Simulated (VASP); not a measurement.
# LaIn3 (P1) in VASP: single point with r2SCAN

Aim: the single point of LaIn3 with r2SCAN.

Everything below comes from runs of VASP 6.6.1. Logs are shortened: lines on timing, memory, paths and dates and some standing lists are left out, and cuts for length are marked.

**1. The cell of the first run**

The typed cell holds 4 atoms: a = 4.685 Å, b = 4.717 Å, c = 4.731 Å, α = 91.19°, β = 90.54°, γ = 90.64°.

**2. Single point, r2SCAN**

Contents of POSCAR:

```
LaIn3
1.0
    4.6847854000     -0.0261748300     -0.0222572600
   -0.0261748300      4.7162271600     -0.0491017100
   -0.0222572600     -0.0491017100      4.7309517100
In La
3 1
Direct
    0.9721860000      0.5144790000      0.4364320000
    0.5033050000      0.9879770000      0.5473160000
    0.4815940000      0.4551570000      0.0147110000
    0.9693470000      0.9975810000      0.0448760000
```

Contents of INCAR.step1:

```
  ALGO = Normal
  EDIFF = 1E-5
  ENCUT = 550
  GGA = PE
  GGA_COMPAT = F
  ISMEAR = -1
  LASPH = T
  LCHARG = F
  LMAXMIX = 6
  LREAL = F
  LWAVE = T
  NBANDS = 33
  NELM = 200
  PREC = Accurate
  SIGMA = 0.1
```

Contents of INCAR.step2:

```
  ALGO = Normal
  EDIFF = 1E-6
  ENCUT = 550
  GGA_COMPAT = F
  ISIF = 2
  ISMEAR = -1
  ISTART = 1
  LASPH = T
  LCHARG = F
  LMAXMIX = 6
  LMIXTAU = T
  LREAL = F
  LWAVE = F
  METAGGA = R2SCAN
  NBANDS = 33
  NELM = 200
  PREC = Accurate
  SIGMA = 0.1
```

Contents of KPOINTS:

```
Automatic mesh
0
Gamma
  4 4 4
  0.5 0.5 0
```

Potentials or basis: VASP PAW PBE potentials, release 64 (In_d, La).

The run is started by

```sh
cat potpaw_PBE.64/In_d/POTCAR potpaw_PBE.64/La/POTCAR > POTCAR
cp INCAR.step1 INCAR
mpirun -np 1 vasp_std > vasp.out
cp INCAR.step2 INCAR
mpirun -np 1 vasp_std > vasp.out
```

OUTCAR:

```text
EDIFF = 1E-6
   ENCUT = 550
   ISIF = 2
   ISMEAR = -1
   ISTART = 1
   LASPH = T
   LREAL = F
   METAGGA = R2SCAN
   NELM = 200
   PREC = Accurate

 ion  position               nearest neighbor table
   1  0.972  0.514  0.436-   4 2.97   4 3.03   3 3.04   3 3.14   2 3.19   2 3.35   2 3.36   2 3.58
                             3 3.60   3 3.63   4 3.63   4 3.81
   2  0.503  0.988  0.547-   3 3.09   1 3.19   4 3.19   4 3.24   1 3.35   1 3.36   3 3.38   3 3.38
                             4 3.44   4 3.45   3 3.52   1 3.58
   3  0.482  0.455  0.015-   1 3.04   2 3.09   1 3.14   4 3.16   4 3.22   2 3.38   2 3.38   4 3.41
                             2 3.52   4 3.53   1 3.60   1 3.63
   4  0.969  0.998  0.045-   1 2.97   1 3.03   3 3.16   2 3.19   3 3.22   2 3.24   3 3.41   2 3.44
                             2 3.45   3 3.53   1 3.63   1 3.81

  LATTYP: Found a triclinic cell.
 ALAT       =     6.6269630026
 B/A-ratio  =     0.7069469665
 C/A-ratio  =     1.0185078310
 COS(alpha) =     0.0011604111
 COS(beta)  =     0.5116271090
 COS(gamma) =     0.7002382649

  Lattice vectors:

 A1 = (  -4.6625281400,   0.0752765400,  -4.7086944500)
 A2 = (  -4.6847854000,   0.0261748300,   0.0222572600)
 A3 = (  -0.0039175700,   4.7653288700,  -4.7800534200)

Analysis of symmetry for initial positions (statically):
=====================================================================
 Subroutine PRICEL returns:
 Original cell was already a primitive cell.

 Routine SETGRP: Setting up the symmetry group for a
 triclinic supercell.

 Subroutine GETGRP returns: Found  1 space group operations
 (whereof  1 operations were pure point group operations)
 out of a pool of  2 trial point group operations.

The static configuration has the point symmetry C_1 .

Analysis of symmetry for dynamics (positions and initial velocities):
=====================================================================
 Subroutine PRICEL returns:
 Original cell was already a primitive cell.

 Routine SETGRP: Setting up the symmetry group for a
 triclinic supercell.

 Subroutine GETGRP returns: Found  1 space group operations
 (whereof  1 operations were pure point group operations)
 out of a pool of  2 trial point group operations.

The dynamic configuration has the point symmetry C_1 .

 Subroutine INISYM returns: Found  1 space group operations
 (whereof  1 operations are pure point group operations),
 and found     1 'primitive' translations

----------------------------------------------------------------------------------------

                                     Primitive cell

  volume of cell :     104.5111

  direct lattice vectors                    reciprocal lattice vectors
     4.684785400 -0.026174830 -0.022257260     0.213468458  0.001195324  0.001016691
    -0.026174830  4.716227160 -0.049101710     0.001195324  0.212063499  0.002206593
    -0.022257260 -0.049101710  4.730951710     0.001016691  0.002206593  0.211401645

  length of vectors
     4.684911392  4.716555388  4.731258865     0.213474226  0.212078348  0.211415606

  position of ions in fractional coordinates (direct lattice)
     0.972186000  0.514479000  0.436432000
     0.503305000  0.987977000  0.547316000
     0.481594000  0.455157000  0.014711000
     0.969347000  0.997581000  0.044876000

  ion indices of the primitive-cell ions
   primitive index   ion index
                 1           1
                 2           2
                 3           3
                 4           4

----------------------------------------------------------------------------------------

 KPOINTS: Automatic mesh

Automatic generation of k-mesh.
 Grid dimensions read from file:
 generate k-points for:    4    4    4

 Generating k-lattice:

  Cartesian coordinates                     Fractional coordinates (reciprocal lattice)
     0.053367115  0.000298831  0.000254173     0.250000000  0.000000000  0.000000000
     0.000298831  0.053015875  0.000551648     0.000000000  0.250000000  0.000000000
     0.000254173  0.000551648  0.052850411     0.000000000  0.000000000  0.250000000

  Length of vectors
     0.053368556  0.053019587  0.052853901

  Shift w.r.t. Gamma in fractional coordinates (k-lattice)
     0.500000000  0.500000000  0.000000000

 Subroutine IBZKPT returns following result:
 ===========================================

 Found     32 irreducible k-points:

 Following reciprocal coordinates:
            Coordinates               Weight
  0.125000  0.125000  0.000000      2.000000
  0.375000  0.125000  0.000000      2.000000
 -0.375000  0.125000 -0.000000      2.000000
 -0.125000  0.125000  0.000000      2.000000
  0.125000  0.375000  0.000000      2.000000
  0.375000  0.375000  0.000000      2.000000
[... 16 lines left out ...]
 -0.375000 -0.125000  0.250000      2.000000
 -0.125000 -0.125000  0.250000      2.000000
 [... further k-points ...]
   k-points           NKPTS =     32   k-points in BZ     NKDIM =     32   number of bands    NBANDS=     33
   number of dos      NEDOS =    301   number of ions     NIONS =      4
   total plane-waves  NPLWV =  46656
   dimension x,y,z NGX =    36 NGY =   36 NGZ =   36
   dimension x,y,z NGXF=    72 NGYF=   72 NGZF=   72
   ions per type =               3   1
   NGX,Y,Z   is equivalent  to a cutoff of  12.77, 12.69, 12.65 a.u.
   NGXF,Y,Z  is equivalent  to a cutoff of  25.55, 25.38, 25.30 a.u.
 SYSTEM =  unknown system
   PREC   = accura    normal or accurate (medium, high low for compatibility)
   ISTART =      1    job   : 0-new  1-cont  2-samecut
   ICHARG =      0    charge: 1-file 2-atom 10-const
   ISPIN  =      1    spin polarized calculation?
   LNONCOLLINEAR =      F non collinear calculations
   LSORBIT =      F    spin-orbit coupling
   LASPH  =      T    aspherical Exc in radial PAW
   ENCUT  =  550.0 eV  40.42 Ry    6.36 a.u.   8.96  9.02  9.05*2*pi/ulx,y,z
   NELM   =    200;   NELMIN=  2; NELMDL=  0     # of ELM steps
   EDIFF  = 0.1E-05   stopping-criterion for ELM
   LREAL  =      F    real-space projection
   EDIFFG = 0.1E-04   stopping-criterion for IOM
   NSW    =      0    number of steps for IOM
   IBRION =     -1    ionic relax: 0-MD 1-quasi-New 2-CG
   NFREE  =      0    steps in history (QN), initial steepest desc. (CG)
   ISIF   =      2    stress and relaxation
   ISYM   =      2    0-nonsym 1-usesym 2-fastsym
   POTIM  = 0.5000    time-step for ionic-motion
   TEBEG  =    0.0;   TEEND  =   0.0 temperature during run
   PSTRESS=    0.0 pullay stress
   NELECT =      50.0000    total number of electrons
   NUPDOWN=      -1.0000    fix difference up-down
   EMIN   =  10.00;   EMAX   =-10.00  energy-range for DOS
   EFERMI =   0.00;   METHOD = LEGACY
   ISMEAR =    -1;   SIGMA  =   0.10  broadening in eV -4-tet -1-fermi 0-gaus
   EFERMI_NEDOS =   21; number of points for ismear=-14 and -15
   IALGO  =     38    algorithm
   IMIX   =      4    mixing-type and parameters
     AMIX     =   0.40;   BMIX     =  1.00
     AMIX_MAG =   1.60;   BMIX_MAG =  1.00
  volume/ion in A,a.u.               =      26.13       176.32
  Fermi-wavevector in a.u.,A,eV,Ry     =   1.280395  2.419596 22.305546  1.639411
  Thomas-Fermi vector in A             =   2.412825
   LORBIT       =      0    0 simple, 1 ext, 2 COOP (PROOUT), +10 PAW based schemes
   METAGGA = R2SCAN    functional components
   LHFCALC =     F    Hartree Fock is set to
   AEXX    =    0.0000 exact exchange contribution
   IVDW    =     0    specifies the selected vdW correction
   LEPSILON=     F    determine dielectric tensor
   LRPA    =     F    only Hartree local field effects (RPA)
 non-spin polarized calculation
  energy-cutoff  :      550.00
  volume of cell :      104.51
 maximum number of plane-waves:      3077
   NGX = 17   NGY = 19   NGZ = 19

 number of electron      50.0000000 magnetization

 Free energy of the ion-electron system (eV)
  ---------------------------------------------------
  ext. energy  EPLUGINS =         0.00000000
  ---------------------------------------------------
  free energy    TOTEN  =       -99.19769239 eV

  energy without entropy =      -99.14068597  energy(sigma->0) =      -99.16918918

 E-fermi :   8.4722     XC(G=0): -11.2848

 val. band max:        8.4102384125   @ k =  -0.1250   0.1250   0.0000
 cond. band min:       8.6193398279   @ k =   0.1250  -0.1250   0.2500
 fundamental gap:      0.2091014155
 Fermi energy:         8.4722247045

 k-point     1 :       0.1250    0.1250    0.0000
  band No.  band energies     occupation
      1     -25.1381      2.00000
      2      -8.7629      2.00000
      3      -8.6175      2.00000
      4      -8.5802      2.00000
      5      -6.7713      2.00000
      6      -6.7311      2.00000
[... 25 lines left out ...]
     32      11.2253      0.00000
     33      11.4759      0.00000

 k-point     2 :       0.3750    0.1250    0.0000
  band No.  band energies     occupation
      1     -25.1335      2.00000
      2      -8.7944      2.00000
      3      -8.7398      2.00000
      4      -8.6586      2.00000
      5      -6.7191      2.00000
      6      -6.6833      2.00000
[... 25 lines left out ...]
     32      11.2989      0.00000
     33      11.4234      0.00000

 k-point     3 :      -0.3750    0.1250   -0.0000
  band No.  band energies     occupation
      1     -25.1335      2.00000
      2      -8.7974      2.00000
      3      -8.7313      2.00000
      4      -8.6598      2.00000
      5      -6.7244      2.00000
      6      -6.6781      2.00000
[... 25 lines left out ...]
     32      11.2990      0.00000
     33      11.4212      0.00000

 k-point     4 :      -0.1250    0.1250    0.0000
  band No.  band energies     occupation
      1     -25.1381      2.00000
      2      -8.7627      2.00000
      3      -8.6148      2.00000
      4      -8.5784      2.00000
      5      -6.7722      2.00000
      6      -6.7305      2.00000
[... 673 lines left out ...]
     32      11.2608      0.00000
     33      11.3749      0.00000

 k-point    23 :      -0.3750   -0.1250    0.2500
  band No.  band energies     occupation
      1     -25.1312      2.00000
      2      -8.8196      2.00000
      3      -8.7151      2.00000
      4      -8.6862      2.00000
      5      -6.7035      2.00000
      6      -6.6870      2.00000
[... 25 lines left out ...]
     32      11.2581      0.00000
     33      11.3677      0.00000

 k-point    24 :      -0.1250   -0.1250    0.2500
  band No.  band energies     occupation
      1     -25.1354      2.00000
      2      -8.7987      2.00000
      3      -8.6848      2.00000
      4      -8.6025      2.00000
      5      -6.7421      2.00000
      6      -6.7077      2.00000
[... 25 lines left out ...]
     32      11.2353      0.00000
     33      11.4820      0.00000

 [... further k-points ...]

------------------------ aborting loop because EDIFF is reached ----------------------------------------

  FORCE on cell =-STRESS in cart. coord.  units (eV):
  Direction    XX          YY          ZZ          XY          YZ          ZX
  --------------------------------------------------------------------------------------
  -------------------------------------------------------------------------------------
  Total        2.1020857      3.8542389      3.7871467     -0.0164880      0.1083883      0.5050543
  in kB       32.2254072     59.0862777     58.0577400     -0.2527650      1.6616146      7.7425866
  external PRESSURE =      49.7898083 kB  Pullay stress =       0.0000000 kB

 VOLUME and BASIS-vectors are now :
 -----------------------------------------------------------------------------
  energy-cutoff  :      550.00
  volume of cell :      104.51
      direct lattice vectors                 reciprocal lattice vectors
     4.684785400 -0.026174830 -0.022257260     0.213468458  0.001195324  0.001016691
    -0.026174830  4.716227160 -0.049101710     0.001195324  0.212063499  0.002206593
    -0.022257260 -0.049101710  4.730951710     0.001016691  0.002206593  0.211401645

 POSITION                                       TOTAL-FORCE (eV/Angst)
 -----------------------------------------------------------------------------------
      4.53130      2.37952      2.01784         0.233375     -0.295306      2.114941
      2.31983      4.61948      2.52961        -0.650404     -0.057729     -0.127702
      2.24392      2.13330      0.03653        -0.338292      0.780497     -0.259454
      4.51407      4.67724      0.14175         0.755321     -0.427462     -1.727784
 -----------------------------------------------------------------------------------
    total drift:                                0.006300      0.006565     -0.006184

  FREE ENERGIE OF THE ION-ELECTRON SYSTEM (eV)
  ---------------------------------------------------
  free  energy   TOTEN  =       -99.1976923856 eV

  energy  without entropy=      -99.1406859682  energy(sigma->0) =      -99.16918918
```

Wall time 6.2 min (1 thread of Intel Xeon 8259CL, shared host); peak memory 0.3 GiB.

Results:

```yaml
Free_energy: -99.1977 eV
Pressure: 5.0 GPa
Largest_force: 2.148 eV/Å
Band_gap_on_the_k_mesh: zero (bands 25 and 26 overlap by 1.19 eV)
```

Forces in eV/Å, atoms in the order of the input:
```
In   0.233 -0.295  2.115
In  -0.650 -0.058 -0.128
In  -0.338  0.780 -0.259
La   0.755 -0.427 -1.728
```

Stress tensor (GPa, compression positive):
```
 3.22 -0.03  0.77
-0.03  5.91  0.17
 0.77  0.17  5.81
```

Caveat: the cell stands under pressure; the PAW data sets were made with another functional, which shifts forces and pressure a little; spin-orbit coupling is left out, which moves the levels of the heavy elements.

The gap in the log of VASP goes by the Fermi energy; the results here count the filled bands.